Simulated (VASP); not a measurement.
Level of theory: HSE06 screened hybrid, VASP's PBE PAW potentials (set 64) (plane waves; VASP).

The input files of a VASP run:

File KPOINTS:
```
Automatic mesh
0
Gamma
1 1 1
0 0 0
```

**POSCAR**
```
Ga35ZnN36
21.1125680
  0.2305886187  -0.3993911976   0.0000000000
  0.2305886187   0.3993911976   0.0000000000
  0.0000000000   0.0000000000   0.4999999991
Ga N Zn
35 36 1
Cart
  0.0767654835  -0.0443827495   0.1248043156
  0.0767358953   0.0442751312   0.4998219574
  0.0767391881  -0.0443981985   0.3751603620
  0.0769063242   0.0442284470   0.2502756113
  0.1534739420   0.0888739587   0.1249769894
  0.1536869068   0.1776474317   0.4998197097
  0.1536650844   0.0887060189   0.3752047862
  0.1537475381   0.1774574868   0.2503186255
  0.2305560748   0.2219338975   0.1248386848
  0.2305335908   0.3106173138   0.4998038834
  0.2304474910   0.2218109503   0.3751842996
  0.2304774245   0.3106543132   0.2501520783
  0.1536977007  -0.1775566778   0.1248350610
  0.1535434730  -0.0887961542   0.4998001387
  0.1536880758  -0.1776183364   0.3752406282
  0.1535241778  -0.0885367721   0.2502895412
  0.2304588774  -0.0444847247   0.1249815346
  0.2305262845   0.0443809956   0.4997681037
  0.2304031138  -0.0442628553   0.3752427330
  0.3074850307   0.0888017367   0.1249579244
  0.3073547345   0.1776149379   0.4997888408
  0.3071774362   0.0886122086   0.3752014071
  0.3070050811   0.1773302482   0.2503363864
  0.2305158525  -0.3105500248   0.1248052680
  0.2305436773  -0.2218938268   0.0000505163
  0.2304687050  -0.3105622287   0.3752008909
  0.2304592345  -0.2219147503   0.2501974760
  0.3073107844  -0.1774837442   0.1248435691
  0.3075255653  -0.0887659269   0.4998480009
  0.3072092207  -0.1775413904   0.3752164177
  0.3073244273  -0.0884663206   0.2503319368
  0.3842890572  -0.0443622505   0.1248843550
  0.3843811934   0.0442641184   0.4998195206
  0.3841581209  -0.0443962556   0.3752045546
  0.3839235965   0.0441749886   0.2503419749
  0.0767361534  -0.0443735071   0.2190830250
  0.0766911347   0.0443071367   0.0939533356
  0.0767635022  -0.0444037748   0.4690995860
  0.0767015380   0.0443362019   0.3441921183
  0.1520394929   0.0896629631   0.2182865022
  0.1536708715   0.1776825224   0.0940148331
  0.1535115537   0.0888512156   0.4693407615
  0.1535501928   0.1775542620   0.3441806601
  0.2304442712   0.2218734169   0.2191056936
  0.2305053747   0.3106590033   0.0940177762
  0.2305111817   0.2218854665   0.4691227866
  0.2304407386   0.3105890915   0.3441780728
  0.1535329535  -0.1775344460   0.2190941794
  0.1535257351  -0.0888206239   0.0939525325
  0.1537175521  -0.1775676675   0.4691881389
  0.1535455915  -0.0888349554   0.3442078124
  0.2304156645  -0.0460795475   0.2182849902
  0.2304740884   0.0444055295   0.0939671566
  0.2305071964  -0.0445368648   0.4693541104
  0.2303955310   0.0443550915   0.3459188709
  0.3087771419   0.0895773611   0.2183050174
  0.3073731562   0.1776185974   0.0939678488
  0.3075370041   0.0888018837   0.4693181816
  0.3073200671   0.1774744328   0.3442380726
  0.2304193461  -0.3106611312   0.2190705878
  0.2305303178  -0.2218468903   0.0942175580
  0.2305525926  -0.3105855985   0.4691657827
  0.2304551095  -0.2219090814   0.3441811536
  0.3072892372  -0.1774452207   0.2190895357
  0.3074786691  -0.0887330783   0.0940118123
  0.3073466869  -0.1775185313   0.4691950380
  0.3073057535  -0.0887364680   0.3442392950
  0.3841530699  -0.0443983474   0.2191320260
  0.3843405554   0.0443197522   0.0939715710
  0.3842991692  -0.0444159216   0.4691383466
  0.3842073701   0.0443158410   0.3442267599
  0.2304071183   0.0443937895   0.2509173490
```

### INCAR
```
SYSTEM = Ga35ZnN36
PREC = Normal
ENCUT = 400
EDIFF = 1E-5
NELM = 50
ALGO = Normal
LREAL = Auto
LASPH = .TRUE.
ISMEAR = 0
SIGMA = 0.05
GGA = PE
LMAXMIX = 4
LWAVE = .FALSE.
LCHARG = .FALSE.
NELMIN = 4
ISYM = 0
NELECT = 294.0
HFSCREEN = 0.2
AEXX = 0.25
LHFCALC = .TRUE.
PRECFOCK = Fast
ISIF = 0
```

POTCAR, in this order: Ga N Zn (PBE.64 set). Program: vasp_gam. Read from the step before: WAVECAR.

The run wrote:

### OUTCAR
```
 ion  position               nearest neighbor table
   1  0.222  0.111  0.250-  37 1.98  49 1.98  45 1.98  36 1.99   2 3.24  14 3.24  10 3.24  16 3.24
                            12 3.24   4 3.24   9 3.24  32 3.24  17 3.24   5 3.25  24 3.25  13 3.25
   2  0.111  0.222  1.000-  38 1.98  42 1.98  62 1.98  37 1.99   3 3.23   7 3.23  26 3.23   1 3.24
                            24 3.24   5 3.24  33 3.24  10 3.24  14 3.24  25 3.25  18 3.25   6 3.25
   3  0.222  0.111  0.750-  38 1.98  51 1.98  39 1.98  47 1.99  10 3.23   2 3.23  14 3.23  16 3.23
                             4 3.23  12 3.24  19 3.24   7 3.25  34 3.25  11 3.25  26 3.25  15 3.25
   4  0.111  0.222  0.501-  40 1.97  39 1.98  36 1.98  60 1.99   3 3.23   7 3.23  16 3.24  26 3.24
                             5 3.24   1 3.24  12 3.24   8 3.25  24 3.25  27 3.25  35 3.25
   5  0.222  0.444  0.250-  40 1.97  37 1.99  41 1.99  53 1.99   2 3.24   6 3.24   4 3.24   8 3.24
                            24 3.24  28 3.24  18 3.24   1 3.25   9 3.25  17 3.25  20 3.25
   6  0.111  0.556  1.000-  46 1.98  66 1.98  42 1.98  41 1.99  11 3.23  30 3.23   7 3.23   9 3.24
                            28 3.24   5 3.24  29 3.24  10 3.24  21 3.24  25 3.25  18 3.25   2 3.25
   7  0.222  0.444  0.750-  55 1.97  39 1.99  43 1.99  42 1.99  18 3.23   2 3.23   6 3.23   8 3.23
                             4 3.23  22 3.24  19 3.24  11 3.24   3 3.25  26 3.25  30 3.25
   8  0.111  0.556  0.501-  40 1.97  43 1.98  44 1.98  64 1.99  11 3.23   7 3.23  23 3.24  30 3.24
                             5 3.24   9 3.24  12 3.25  28 3.25   4 3.25  27 3.25  31 3.25
   9  0.222  0.778  0.250-  57 1.98  41 1.98  45 1.98  44 1.99  10 3.24  21 3.24   6 3.24  12 3.24
                            23 3.24   1 3.24  32 3.24   8 3.24  13 3.25  20 3.25   5 3.25  28 3.25
  10  0.111  0.889  1.000-  70 1.98  38 1.98  46 1.98  45 1.99   3 3.23  11 3.23  34 3.23   1 3.24
                             9 3.24  32 3.24   6 3.24  33 3.24  21 3.24  29 3.24  14 3.24   2 3.24
  11  0.222  0.777  0.750-  46 1.98  59 1.98  43 1.98  47 1.99   6 3.23  21 3.23  10 3.23  23 3.23
                             8 3.23  12 3.24   7 3.24  22 3.25   3 3.25  34 3.25  30 3.25  15 3.25
  12  0.111  0.889  0.500-  36 1.98  47 1.99  68 1.99  44 1.99   3 3.24  34 3.24  11 3.24  32 3.24
                             9 3.24   1 3.24  16 3.24   4 3.24  35 3.24   8 3.25  23 3.25  31 3.25
...
```

**OSZICAR**
```
       N       E                     dE             d eps       ncg     rms          rms(c)
DAV:   1    -0.528225285447E+03   -0.52823E+03   -0.20928E+01   444   0.220E+01    0.897E+00
DAV:   2    -0.528544713006E+03   -0.31943E+00   -0.23964E+00   501   0.605E+00    0.675E+00
DAV:   3    -0.528529640318E+03    0.15073E-01   -0.26195E-01   438   0.111E+00    0.410E+00
DAV:   4    -0.528502172534E+03    0.27468E-01   -0.28940E-02   474   0.627E-01    0.239E+00
DAV:   5    -0.528498365333E+03    0.38072E-02   -0.40121E-02   456   0.408E-01    0.134E+00
DAV:   6    -0.528492697363E+03    0.56680E-02   -0.22827E-02   573   0.549E-01    0.765E-01
DAV:   7    -0.528493715560E+03   -0.10182E-02   -0.70989E-03   510   0.327E-01    0.443E-01
DAV:   8    -0.528492725014E+03    0.99055E-03   -0.13956E-02   564   0.344E-01    0.277E-01
DAV:   9    -0.528492747554E+03   -0.22540E-04   -0.19987E-03   528   0.297E-01    0.143E-01
DAV:  10    -0.528493004856E+03   -0.25730E-03   -0.61593E-03   519   0.138E-01    0.136E-01
DAV:  11    -0.528492674220E+03    0.33064E-03   -0.16897E-03   546   0.247E-01    0.432E-02
DAV:  12    -0.528492983993E+03   -0.30977E-03   -0.18828E-03   438   0.646E-02    0.880E-02
DAV:  13    -0.528492780222E+03    0.20377E-03   -0.14904E-03   510   0.164E-01    0.380E-02
DAV:  14    -0.528492898592E+03   -0.11837E-03   -0.33459E-04   483   0.698E-02    0.493E-02
DAV:  15    -0.528492857634E+03    0.40957E-04   -0.93138E-04   474   0.880E-02    0.400E-02
DAV:  16    -0.528492862869E+03   -0.52347E-05   -0.92101E-05   456   0.723E-02
   1 F= -.52849286E+03 E0= -.52849285E+03  d E =-.212931E-04
```

**OUTCAR**
```
------------------------ aborting loop because EDIFF is reached ----------------------------------------
  volume of cell :      866.68
      direct lattice vectors                 reciprocal lattice vectors
     4.868317893 -8.432173817  0.000000000     0.102704879 -0.059296690  0.000000000
     4.868317893  8.432173817  0.000000000     0.102704879  0.059296690  0.000000000
     0.000000000  0.000000000 10.556283981     0.000000000  0.000000000  0.094730305
  FREE ENERGIE OF THE ION-ELECTRON SYSTEM (eV)
  ---------------------------------------------------
  free  energy   TOTEN  =      -528.4928628692 eV

  energy  without entropy=     -528.4928415761  energy(sigma->0) =     -528.49285222

  exchange ACFDT corr.  =         0.00000000  see jH, gK, PRB 81, 115126
```
(Selected blocks of OUTCAR.)

OUTCAR:
```
 val. band max:        1.7022122767   @ k =   0.0000   0.0000   0.0000

 cond. band min:       1.9884963560   @ k =   0.0000   0.0000   0.0000


 Fermi energy:         1.8427500614

 k-point     1 :       0.0000    0.0000    0.0000
  band No.  band energies     occupation
      1     -15.2931      2.00000
      2     -14.3997      2.00000
      3     -14.3782      2.00000
      4     -13.9939      2.00000
      5     -13.9939      2.00000
      6     -13.9632      2.00000
      7     -13.9624      2.00000
      8     -13.9603      2.00000
      9     -13.8584      2.00000
     10     -13.3205      2.00000
     11     -13.3201      2.00000
     12     -13.2862      2.00000
     13     -13.2729      2.00000
     14     -13.2720      2.00000
     15     -13.2704      2.00000
     16     -13.2693      2.00000
     17     -13.2624      2.00000
     18     -13.2609      2.00000
     19     -13.2524      2.00000
     20     -13.2400      2.00000
     21     -13.1244      2.00000
     22     -13.0353      2.00000
     23     -12.6211      2.00000
     24     -12.6198      2.00000
     25     -12.5377      2.00000
     26     -12.5156      2.00000
     27     -12.4943      2.00000
     28     -12.4628      2.00000
     29     -12.4623      2.00000
     30     -12.4489      2.00000
     31     -12.4062      2.00000
     32     -12.4060      2.00000
     33     -12.3849      2.00000
     34     -12.3823      2.00000
     35     -12.3816      2.00000
     36     -12.3685      2.00000
     37      -5.4353      2.00000
     38      -5.2330      2.00000
     39      -5.2325      2.00000
     40      -5.1659      2.00000
     41      -5.1432      2.00000
     42      -5.1420      2.00000
     43      -4.6296      2.00000
     44      -4.5455      2.00000
     45      -4.5430      2.00000
     46      -4.5425      2.00000
     47      -4.3631      2.00000
     48      -4.3624      2.00000
     49      -4.3621      2.00000
     50      -4.3249      2.00000
     51      -4.3243      2.00000
...
```

The cell is charged, with a uniform compensating background. The supercell is sampled at Γ alone, which is coarse: total energies, pressure and levels can be off, energies of defects by several tenths of an eV.

The cell is a supercell with a defect, built from GaN (wurtzite): Zn_Ga, charge +3. The cell's shape comes from a PBE relaxation. The run is not spin-polarised, so no state with unpaired spins was tried. At this charge the two highest valence states are empty: the printed "val. band max" and "cond. band min" both lie among the valence states, and the 0.29 eV between them is not the band gap of GaN.
